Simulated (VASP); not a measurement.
These are PBE GGA, VASP's PBE PAW potentials (set 64) (plane waves; VASP 6.6.1) values and carry that method's errors.

Input for VASP

File KPOINTS:
```
K-points
0
gamma
6 6 6
```

File POSCAR:
```
Na2S
1
    0.0000000000     3.2760444256     3.2760444256
    3.2760444256    -0.0000000000     3.2760444256
    3.2760444256     3.2760444256    -0.0000000000
Na S
2 1
Direct
  0.2500000000   0.2500000000   0.2500000000
  0.7500000000   0.7500000000   0.7500000000
  0.0000000000   0.0000000000   0.0000000000
```

**INCAR**
```
ALGO=Normal
EDIFF=1E-7
EDIFFG=-0.01
ENCUT=480
GGA=PE
IBRION=2
ISIF=3
ISMEAR=0
LASPH=.TRUE.
LCHARG=.FALSE.
LREAL=.FALSE.
LWAVE=.FALSE.
NELM=100
NSW=40
PREC=Accurate
PSTRESS=300
SIGMA=0.05
SYSTEM=Na2S
```

POTCAR, in this order: Na_pv S (PBE.64 set). Program: vasp_std.

The run wrote:

### OSZICAR
```
       N       E                     dE             d eps       ncg     rms          rms(c)
DAV:   1     0.144236183922E+03    0.14424E+03   -0.10093E+04   448   0.141E+03
DAV:   2     0.601056745918E+00   -0.14364E+03   -0.14071E+03   484   0.356E+02
DAV:   3    -0.106208214714E+02   -0.11222E+02   -0.11173E+02   556   0.983E+01
DAV:   4    -0.108228538862E+02   -0.20203E+00   -0.20193E+00   544   0.145E+01
DAV:   5    -0.108272549250E+02   -0.44010E-02   -0.44008E-02   606   0.212E+00    0.369E+00
DAV:   6    -0.100171165278E+02    0.81014E+00   -0.17995E+00   506   0.667E+00    0.297E+00
DAV:   7    -0.996466951596E+01    0.52447E-01   -0.23830E-01   516   0.246E+00    0.194E+00
DAV:   8    -0.997362873374E+01   -0.89592E-02   -0.17791E-02   454   0.128E+00    0.573E-01
DAV:   9    -0.997362562141E+01    0.31123E-05   -0.65620E-04   598   0.222E-01    0.394E-01
DAV:  10    -0.997538022138E+01   -0.17546E-02   -0.31960E-03   448   0.352E-01    0.106E-01
DAV:  11    -0.997542977203E+01   -0.49551E-04   -0.12503E-04   514   0.106E-01    0.941E-03
DAV:  12    -0.997544938232E+01   -0.19610E-04   -0.40242E-05   448   0.357E-02    0.495E-03
DAV:  13    -0.997544978439E+01   -0.40207E-06   -0.39231E-06   550   0.111E-02    0.403E-03
DAV:  14    -0.997544971876E+01    0.65630E-07   -0.26951E-07   480   0.667E-03
   1 F= 0.31916467E+01 E0= 0.31916467E+01  d E =0.319165E+01
       N       E                     dE             d eps       ncg     rms          rms(c)
DAV:   1    -0.575068490424E+02   -0.47531E+02   -0.89564E+02   532   0.370E+02    0.826E+01
DAV:   2    -0.161011933085E+02    0.41406E+02   -0.81929E+01   550   0.243E+02    0.271E+01
DAV:   3    -0.571060790230E+01    0.10391E+02   -0.15100E+01   576   0.500E+01    0.210E+01
DAV:   4    -0.461961276945E+01    0.10910E+01   -0.53343E-01   538   0.841E+00    0.129E+01
DAV:   5    -0.428402558309E+01    0.33559E+00   -0.50410E-02   636   0.459E+00    0.175E+00
DAV:   6    -0.427589034892E+01    0.81352E-02   -0.18337E-02   502   0.141E+00    0.684E-01
DAV:   7    -0.427590254983E+01   -0.12201E-04   -0.61000E-04   552   0.305E-01    0.250E-01
DAV:   8    -0.427588882864E+01    0.13721E-04   -0.88417E-05   572   0.852E-02    0.105E-02
DAV:   9    -0.427588811877E+01    0.70987E-06   -0.28758E-06   520   0.281E-02    0.143E-02
DAV:  10    -0.427588816158E+01   -0.42803E-07   -0.14709E-07   370   0.435E-03
   2 F= 0.22046319E+01 E0= 0.22046319E+01  d E =-.987015E+00
       N       E                     dE             d eps       ncg     rms          rms(c)
DAV:   1    -0.167354455066E+02   -0.12460E+02   -0.29830E+02   544   0.444E+02    0.201E+01
DAV:   2    -0.107492037400E+02    0.59862E+01   -0.95223E+00   556   0.519E+01    0.993E+00
DAV:   3    -0.867999539555E+01    0.20692E+01   -0.34932E+00   538   0.305E+01    0.304E+00
DAV:   4    -0.858444617337E+01    0.95549E-01   -0.23069E-01   460   0.546E+00    0.177E+00
DAV:   5    -0.855233579421E+01    0.32110E-01   -0.77029E-03   568   0.137E+00    0.573E-01
DAV:   6    -0.855089705600E+01    0.14387E-02   -0.32166E-03   490   0.935E-01    0.412E-02
DAV:   7    -0.855091632196E+01   -0.19266E-04   -0.74647E-05   536   0.105E-01    0.622E-02
DAV:   8    -0.855091408615E+01    0.22358E-05   -0.51772E-05   490   0.121E-01    0.152E-02
DAV:   9    -0.855091070983E+01    0.33763E-05   -0.43333E-06   484   0.385E-02    0.306E-03
DAV:  10    -0.855091069181E+01    0.18024E-07   -0.25313E-07   444   0.447E-03
   3 F= 0.28208698E+00 E0= 0.28208698E+00  d E =-.290956E+01
       N       E                     dE             d eps       ncg     rms          rms(c)
DAV:   1    -0.845692213201E+01    0.93989E-01   -0.46038E-01   550   0.134E+01    0.989E-01
DAV:   2    -0.844402272853E+01    0.12899E-01   -0.17381E-02   544   0.214E+00    0.463E-01
DAV:   3    -0.844019627029E+01    0.38265E-02   -0.69742E-03   544   0.136E+00    0.218E-01
DAV:   4    -0.844004995750E+01    0.14631E-03   -0.20399E-04   472   0.197E-01    0.161E-01
DAV:   5    -0.843992557201E+01    0.12439E-03   -0.32511E-05   480   0.802E-02    0.204E-02
DAV:   6    -0.843992509556E+01    0.47644E-06   -0.26120E-06   558   0.280E-02    0.848E-03
DAV:   7    -0.843992515456E+01   -0.58997E-07   -0.25133E-07   338   0.892E-03
   4 F= 0.27651679E+00 E0= 0.27651679E+00  d E =-.291513E+01
       N       E                     dE             d eps       ncg     rms          rms(c)
DAV:   1    -0.837047008804E+01    0.69455E-01   -0.20483E-01   550   0.901E+00    0.658E-01
DAV:   2    -0.836476525431E+01    0.57048E-02   -0.76415E-03   544   0.143E+00    0.309E-01
DAV:   3    -0.836306381290E+01    0.17014E-02   -0.30905E-03   544   0.914E-01    0.144E-01
DAV:   4    -0.836300088346E+01    0.62929E-04   -0.90635E-05   460   0.132E-01    0.107E-01
DAV:   5    -0.836294792275E+01    0.52961E-04   -0.14682E-05   478   0.539E-02    0.132E-02
DAV:   6    -0.836294781511E+01    0.10764E-06   -0.11452E-06   550   0.185E-02    0.546E-03
DAV:   7    -0.836294790300E+01   -0.87885E-07   -0.11226E-07   320   0.602E-03
   5 F= 0.27662997E+00 E0= 0.27662997E+00  d E =-.291502E+01
       N       E                     dE             d eps       ncg     rms          rms(c)
DAV:   1    -0.844269527599E+01   -0.79747E-01   -0.18594E-01   550   0.869E+00    0.617E-01
DAV:   2    -0.843759894877E+01    0.50963E-02   -0.68185E-03   544   0.135E+00    0.291E-01
DAV:   3    -0.843606360962E+01    0.15353E-02   -0.27596E-03   544   0.866E-01    0.132E-01
DAV:   4    -0.843599596921E+01    0.67640E-04   -0.81320E-05   454   0.124E-01    0.948E-02
DAV:   5    -0.843594160461E+01    0.54365E-04   -0.11642E-05   484   0.486E-02    0.133E-02
DAV:   6    -0.843594098154E+01    0.62307E-06   -0.97967E-07   520   0.173E-02    0.569E-03
DAV:   7    -0.843594070231E+01    0.27923E-06   -0.10330E-07   320   0.556E-03    0.389E-04
DAV:   8    -0.843594069951E+01    0.28035E-08   -0.14820E-08   224   0.172E-03
   6 F= 0.27644604E+00 E0= 0.27644604E+00  d E =-.183930E-03
       N       E                     dE             d eps       ncg     rms          rms(c)
DAV:   1    -0.840568238591E+01    0.30258E-01   -0.35045E-02   550   0.374E+00    0.271E-01
DAV:   2    -0.840470861226E+01    0.97377E-03   -0.13022E-03   544   0.590E-01    0.127E-01
DAV:   3    -0.840441970456E+01    0.28891E-03   -0.52599E-04   544   0.377E-01    0.589E-02
DAV:   4    -0.840440956535E+01    0.10139E-04   -0.15424E-05   460   0.543E-02    0.431E-02
DAV:   5    -0.840440215521E+01    0.74101E-05   -0.23858E-06   486   0.218E-02    0.562E-03
DAV:   6    -0.840440220753E+01   -0.52314E-07   -0.16709E-07   296   0.761E-03
   7 F= 0.27618559E+00 E0= 0.27618559E+00  d E =-.444379E-03
```

File OUTCAR:
```
------------------------ aborting loop because EDIFF is reached ----------------------------------------
  FORCE on cell =-STRESS in cart. coord.  units (eV):
  Direction    XX          YY          ZZ          XY          YZ          ZX
  --------------------------------------------------------------------------------------
  Total        8.6882606      8.6882606      8.6882606      0.0000000     -0.0000000     -0.0000000
  in kB      300.2651708    300.2651708    300.2651708      0.0000000     -0.0000000     -0.0000000
  external PRESSURE =       0.2651708 kB  Pullay stress =     300.0000000 kB
  volume of cell :       46.36
      direct lattice vectors                 reciprocal lattice vectors
     0.000000000  2.851255627  2.851255627    -0.175361337  0.175361337  0.175361337
     2.851255627  0.000000000  2.851255627     0.175361337 -0.175361337  0.175361337
     2.851255627  2.851255627  0.000000000     0.175361337  0.175361337 -0.175361337
 POSITION                                       TOTAL-FORCE (eV/Angst)
 -----------------------------------------------------------------------------------
      1.42563      1.42563      1.42563         0.000000      0.000000      0.000000
      4.27688      4.27688      4.27688        -0.000000     -0.000000     -0.000000
      0.00000      0.00000      0.00000         0.000000     -0.000000     -0.000000
 -----------------------------------------------------------------------------------
    total drift:                                0.000000      0.000000      0.000000
  FREE ENERGIE OF THE ION-ELECTRON SYSTEM (eV)
  ---------------------------------------------------
  free  energy   TOTEN  =        -8.4044022075 eV

  energy  without entropy=       -8.4044022075  energy(sigma->0) =       -8.40440221
  enthalpy is  TOTEN    =         0.2761855946 eV   P V=        8.6805878021

 reached required accuracy - stopping structural energy minimisation
```
(Selected blocks of OUTCAR.)

### CONTCAR
```
Na2S
   1.00000000000000
     0.0000000000000000    2.8512556272667764    2.8512556272667764
     2.8512556272667764    0.0000000000000000    2.8512556272667764
     2.8512556272667764    2.8512556272667764    0.0000000000000000
  Na              S
     2     1
Direct
     0.2500000000000000    0.2500000000000000    0.2500000000000000
     0.7500000000000000    0.7500000000000000    0.7500000000000000
     0.0000000000000000    0.0000000000000000    0.0000000000000000
```

Energy and stress use the plane-wave basis of the starting cell.

The compound is Na2S in the antifluorite structure. This run relaxes it under an external pressure of 30 GPa. Symmetry was kept, so distortions that lower it aren't found.
